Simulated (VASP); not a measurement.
OSZICAR of a VASP run on KF (rock salt):

OSZICAR:
```
       N       E                     dE             d eps       ncg     rms          rms(c)
DAV:   1     0.117768069723E+03    0.11777E+03   -0.85120E+03   696   0.130E+03
DAV:   2    -0.435783439162E+01   -0.12213E+03   -0.11253E+03   920   0.329E+02
DAV:   3    -0.899921065894E+01   -0.46414E+01   -0.46219E+01   876   0.609E+01
DAV:   4    -0.913042065851E+01   -0.13121E+00   -0.13114E+00  1060   0.846E+00
DAV:   5    -0.913148025206E+01   -0.10596E-02   -0.10596E-02   888   0.933E-01    0.640E+00
DAV:   6    -0.786061169865E+01    0.12709E+01   -0.44385E+00   760   0.185E+01    0.358E+00
DAV:   7    -0.785092979819E+01    0.96819E-02   -0.12752E-01   948   0.316E+00    0.218E+00
DAV:   8    -0.786820141718E+01   -0.17272E-01   -0.67574E-02   736   0.309E+00    0.227E-01
DAV:   9    -0.787125133795E+01   -0.30499E-02   -0.83558E-03   868   0.770E-01    0.140E-01
DAV:  10    -0.787261251881E+01   -0.13612E-02   -0.20097E-03   736   0.450E-01    0.686E-02
DAV:  11    -0.787270306831E+01   -0.90550E-04   -0.66289E-04   796   0.219E-01    0.216E-02
DAV:  12    -0.787270049177E+01    0.25765E-05   -0.82535E-05   832   0.810E-02    0.678E-03
DAV:  13    -0.787270298241E+01   -0.24906E-05   -0.14159E-05   752   0.370E-02    0.307E-03
DAV:  14    -0.787270315755E+01   -0.17514E-06   -0.35036E-07   672   0.676E-03
   1 F= -.78727032E+01 E0= -.78727032E+01  d E =-.787270E+01
       N       E                     dE             d eps       ncg     rms          rms(c)
DAV:   1    -0.841315621615E+01   -0.54045E+00   -0.10314E+01   768   0.367E+01    0.562E+00
DAV:   2    -0.796189961313E+01    0.45126E+00   -0.18501E+00   832   0.133E+01    0.134E+00
DAV:   3    -0.791259328830E+01    0.49306E-01   -0.80220E-02  1016   0.316E+00    0.111E+00
DAV:   4    -0.790485242802E+01    0.77409E-02   -0.31212E-02  1212   0.140E+00    0.829E-01
DAV:   5    -0.790623873819E+01   -0.13863E-02   -0.19195E-03  1208   0.289E-01    0.219E-01
DAV:   6    -0.790647383608E+01   -0.23510E-03   -0.11087E-03  1164   0.234E-01    0.303E-02
DAV:   7    -0.790647173050E+01    0.21056E-05   -0.15784E-05   820   0.430E-02    0.394E-03
DAV:   8    -0.790647099565E+01    0.73484E-06   -0.41669E-07   584   0.745E-03
   2 F= -.79064710E+01 E0= -.79064710E+01  d E =-.337678E-01
       N       E                     dE             d eps       ncg     rms          rms(c)
DAV:   1    -0.828600377673E+01   -0.37953E+00   -0.75194E+00   764   0.311E+01    0.480E+00
DAV:   2    -0.795374791340E+01    0.33226E+00   -0.13994E+00   828   0.114E+01    0.115E+00
DAV:   3    -0.791799147519E+01    0.35756E-01   -0.59745E-02   996   0.268E+00    0.902E-01
DAV:   4    -0.791230676654E+01    0.56847E-02   -0.23688E-02  1216   0.122E+00    0.683E-01
DAV:   5    -0.791333282130E+01   -0.10261E-02   -0.13445E-03  1228   0.256E-01    0.177E-01
DAV:   6    -0.791349809291E+01   -0.16527E-03   -0.82280E-04  1200   0.205E-01    0.249E-02
DAV:   7    -0.791349577387E+01    0.23190E-05   -0.11538E-05   808   0.361E-02    0.320E-03
DAV:   8    -0.791349512139E+01    0.65248E-06   -0.30731E-07   612   0.641E-03
   3 F= -.79134951E+01 E0= -.79134951E+01  d E =-.407920E-01
       N       E                     dE             d eps       ncg     rms          rms(c)
DAV:   1    -0.791994053193E+01   -0.64448E-02   -0.12558E-01   772   0.403E+00    0.603E-01
DAV:   2    -0.791432524206E+01    0.56153E-02   -0.24431E-02   800   0.150E+00    0.155E-01
DAV:   3    -0.791371495605E+01    0.61029E-03   -0.10727E-03  1032   0.358E-01    0.920E-02
DAV:   4    -0.791362348379E+01    0.91472E-04   -0.44257E-04  1256   0.170E-01    0.737E-02
DAV:   5    -0.791365126959E+01   -0.27786E-04   -0.23648E-05  1156   0.430E-02    0.120E-02
DAV:   6    -0.791365661721E+01   -0.53476E-05   -0.12459E-05  1312   0.284E-02    0.341E-03
DAV:   7    -0.791365778262E+01   -0.11654E-05   -0.22854E-07   560   0.523E-03    0.539E-04
DAV:   8    -0.791365787353E+01   -0.90914E-07   -0.25515E-08   408   0.188E-03
   4 F= -.79136579E+01 E0= -.79136579E+01  d E =-.409547E-01
```

Problem. Which electronic solver shows in the log?

Solution. It is blocked Davidson (ALGO = Normal, or the opening steps of other solvers). The INCAR had ALGO = Normal.

Problem. Can the final energy be trusted as converged?

Solution. The calculation finished and met its thresholds. It stopped with EDIFF = 1E-6, NELM = 100, NSW = 60 and EDIFFG = -0.01 after 4 ionic steps (revPBE GGA, plane waves, VASP's PBE PAW potentials (set 64)). Energy and stress use the plane-wave basis of the starting cell.

The compound is KF in the rock salt structure. This run relaxes it. Symmetry was kept, so distortions that lower it aren't found.
